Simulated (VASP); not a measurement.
These are modified Becke-Johnson potential (mBJ), VASP's PBE PAW potentials (set 64) (plane waves; VASP 6.6.1) values and carry that method's errors.

VASP ran on this input.

### KPOINTS
```
K-points
0
G
5 5 4
0 0 0
```

File POSCAR:
```
CdTe
1
    4.6736930400     0.0000000000     0.0000000000
    0.0000000000     4.6736930400     0.0000000000
    0.0000000000     0.0000000000     6.3380965312
Cd Te
2 2
Direct
  0.0000000000   0.0000000000   0.0000000000
  0.5000000000   0.5000000000   0.5000000000
  0.5000000000   0.0000000000   0.2500000000
  0.0000000000   0.5000000000   0.7500000000
```

**INCAR**
```
SYSTEM = CdTe
PREC = Accurate
ENCUT = 400
EDIFF = 1E-6
NELM = 200
ALGO = Normal
LREAL = .FALSE.
LASPH = .TRUE.
ISMEAR = 0
SIGMA = 0.05
METAGGA = MBJ
LMIXTAU = .TRUE.
LMAXMIX = 4
LWAVE = .FALSE.
LCHARG = .FALSE.
LORBIT = 11
ISIF = 0
```

KPOINTS_OPT:
```
k-points along high-symmetry lines
15
Line-mode
Reciprocal
  0.000000   0.000000   0.000000 ! GAMMA
  0.500000   0.500000   0.000000 ! S

  0.000000   0.000000   0.000000 ! GAMMA
  0.000000   0.000000   0.500000 ! Z

  0.000000   0.000000   0.000000 ! GAMMA
  0.500000   0.000000   0.000000 ! X

  0.000000   0.000000   0.000000 ! GAMMA
  0.000000   0.500000   0.000000 ! Y

  0.000000   0.000000   0.000000 ! GAMMA
  0.500000   0.000000   0.500000 ! U

  0.000000   0.000000   0.000000 ! GAMMA
  0.000000   0.500000   0.500000 ! T

  0.500000   0.500000   0.000000 ! S
  0.500000   0.500000   0.500000 ! R

  0.000000   0.000000   0.500000 ! Z
  0.500000   0.500000   0.500000 ! R
```

POTCAR, in this order: Cd Te (PBE.64 set). Program: vasp_std. Read from the step before: WAVECAR.

Output

File OSZICAR:
```
       N       E                     dE             d eps       ncg     rms          rms(c)
DAV:   1     0.118550140199E+04    0.11855E+04   -0.24648E+00   792   0.145E+01    0.432E+00
DAV:   2     0.118549534282E+04   -0.60592E-02   -0.18351E+00   792   0.998E+00    0.571E+00
DAV:   3     0.118548508716E+04   -0.10256E-01   -0.25191E-02  1062   0.927E-01    0.600E+00
DAV:   4     0.118555244908E+04    0.67362E-01   -0.11276E-01   846   0.180E+00    0.584E+00
DAV:   5     0.118611708789E+04    0.56464E+00   -0.70604E-01   804   0.401E+00    0.656E+00
DAV:   6     0.118593780019E+04   -0.17929E+00   -0.94012E-01   798   0.412E+00    0.852E+00
DAV:   7     0.118609341123E+04    0.15561E+00   -0.45655E-02   792   0.129E+00    0.108E+01
DAV:   8     0.118616894995E+04    0.75539E-01   -0.71929E-02   816   0.153E+00    0.152E+01
DAV:   9     0.118637420652E+04    0.20526E+00   -0.35074E-02   810   0.134E+00    0.105E+01
DAV:  10     0.118655233976E+04    0.17813E+00   -0.12679E-02   840   0.103E+00    0.879E+00
DAV:  11     0.118661945295E+04    0.67113E-01   -0.18756E-03   870   0.278E-01    0.777E+00
DAV:  12     0.118703437439E+04    0.41492E+00   -0.11372E-01   792   0.300E+00    0.976E-01
DAV:  13     0.118715406791E+04    0.11969E+00   -0.23345E-02   816   0.115E+00    0.334E+00
DAV:  14     0.118721740398E+04    0.63336E-01   -0.18872E-03   804   0.299E-01    0.390E+00
DAV:  15     0.118710666213E+04   -0.11074E+00   -0.17334E-02   804   0.103E+00    0.126E+00
DAV:  16     0.118702522857E+04   -0.81434E-01   -0.91378E-03   792   0.706E-01    0.290E-01
DAV:  17     0.118702022476E+04   -0.50038E-02   -0.98955E-04   852   0.311E-01    0.280E-01
DAV:  18     0.118701856917E+04   -0.16556E-02   -0.53341E-05   858   0.556E-02    0.305E-01
DAV:  19     0.118699587875E+04   -0.22690E-01   -0.19123E-04   828   0.124E-01    0.844E-02
DAV:  20     0.118699390666E+04   -0.19721E-02   -0.71761E-05   804   0.731E-02    0.186E-02
DAV:  21     0.118698711403E+04   -0.67926E-02   -0.11082E-05   870   0.337E-02    0.446E-02
DAV:  22     0.118698789088E+04    0.77685E-03   -0.36487E-06   742   0.193E-02    0.395E-02
DAV:  23     0.118699073753E+04    0.28466E-02   -0.46104E-06   678   0.187E-02    0.140E-02
DAV:  24     0.118699194890E+04    0.12114E-02   -0.76008E-07   444   0.587E-03    0.438E-03
DAV:  25     0.118699212538E+04    0.17647E-03   -0.10372E-07   402   0.284E-03    0.398E-03
DAV:  26     0.118699254726E+04    0.42189E-03   -0.89899E-08   396   0.226E-03    0.175E-03
DAV:  27     0.118699277325E+04    0.22599E-03   -0.20204E-08   396   0.102E-03    0.163E-03
DAV:  28     0.118699260780E+04   -0.16546E-03   -0.23152E-08   396   0.146E-03    0.122E-03
DAV:  29     0.118699262615E+04    0.18356E-04   -0.91362E-09   396   0.853E-04    0.725E-04
DAV:  30     0.118699269325E+04    0.67099E-04   -0.27543E-09   396   0.544E-04    0.264E-04
DAV:  31     0.118699274159E+04    0.48339E-04   -0.50742E-10   396   0.195E-04    0.123E-04
DAV:  32     0.118699274933E+04    0.77375E-05   -0.31553E-10   396   0.161E-04    0.140E-04
DAV:  33     0.118699276221E+04    0.12878E-04   -0.28829E-10   396   0.166E-04    0.667E-05
DAV:  34     0.118699275505E+04   -0.71546E-05   -0.41104E-11   396   0.711E-05    0.287E-05
DAV:  35     0.118699275485E+04   -0.20798E-06   -0.52547E-12   396   0.246E-05
   1 F= 0.11869928E+04 E0= 0.11869928E+04  d E =-.480752E-12
       N       E                     dE             ncg
       N       E                     dE             ncg
       N       E                     dE             ncg
       N       E                     dE             ncg
       N       E                     dE             ncg
       N       E                     dE             ncg
       N       E                     dE             ncg
```

OUTCAR:
```
------------------------ aborting loop because EDIFF is reached ----------------------------------------
  volume of cell :      138.45
      direct lattice vectors                 reciprocal lattice vectors
     4.673693040  0.000000000  0.000000000     0.213963560  0.000000000  0.000000000
     0.000000000  4.673693040  0.000000000     0.000000000  0.213963560  0.000000000
     0.000000000  0.000000000  6.338096531     0.000000000  0.000000000  0.157776076
  FREE ENERGIE OF THE ION-ELECTRON SYSTEM (eV)
  ---------------------------------------------------
  free  energy   TOTEN  =      1186.9927548451 eV

  energy  without entropy=     1186.9927548451  energy(sigma->0) =     1186.99275485

     CMBJ =    1.0000

     CMBJA=   -0.0120

     CMBJB=    1.0230

     CMBJE=    0.5000

    CMBJ =    1.2435

 total charge

# of ion       s       p       d       tot
------------------------------------------
    1        0.390   0.277   9.533  10.200
    2        0.390   0.277   9.533  10.200
    3        1.336   2.178   0.020   3.535
    4        1.336   2.178   0.020   3.535
--------------------------------------------------
tot          3.454   4.910  19.107  27.471
```
(Selected blocks of OUTCAR.)

OUTCAR:
```
 val. band max:        2.3568281699   @ k =   0.0000   0.0000   0.0000

 cond. band min:       4.0483675078   @ k =   0.0000   0.0000   0.0000


 Fermi energy:         2.5814954679

 k-point     1 :       0.0000    0.0000    0.0000
  band No.  band energies     occupation
      1      -8.5167      2.00000
      2      -8.1096      2.00000
      3      -5.9921      2.00000
      4      -5.9921      2.00000
      5      -5.9823      2.00000
      6      -5.8462      2.00000
      7      -5.8462      2.00000
      8      -5.8254      2.00000
      9      -5.7331      2.00000
     10      -5.7329      2.00000
     11      -5.6997      2.00000
     12      -5.1754      2.00000
     13      -1.3983      2.00000
     14       0.5261      2.00000
     15       0.5261      2.00000
     16       2.2366      2.00000
     17       2.2366      2.00000
     18       2.3568      2.00000
     19       4.0484      0.00000
     20       5.3947      0.00000
     21       5.5718      0.00000
     22       7.4727      0.00000

 k-point     2 :       0.2000    0.0000    0.0000
  band No.  band energies     occupation
      1      -8.4397      2.00000
      2      -8.1155      2.00000
      3      -5.9787      2.00000
      4      -5.9604      2.00000
      5      -5.9056      2.00000
      6      -5.8710      2.00000
      7      -5.8606      2.00000
      8      -5.7933      2.00000
      9      -5.7361      2.00000
     10      -5.7328      2.00000
     11      -5.7099      2.00000
     12      -5.1605      2.00000
     13      -1.3564      2.00000
     14       0.1279      2.00000
     15       0.7140      2.00000
     16       0.9932      2.00000
     17       1.9191      2.00000
     18       2.1206      2.00000
     19       5.0299      0.00000
     20       5.6355      0.00000
     21       6.6927      0.00000
     22       7.4357      0.00000

 k-point     3 :       0.4000    0.0000    0.0000
  band No.  band energies     occupation
      1      -8.2794      2.00000
...
```

mBJ is a potential without an energy functional, so only the levels count. Unless said otherwise, spin-orbit coupling is left out, though it shifts the bands of the heavy elements here.

The compound is CdTe in the zinc blende structure. This cell is a film held at an in-plane strain of +2 % and +2 %.
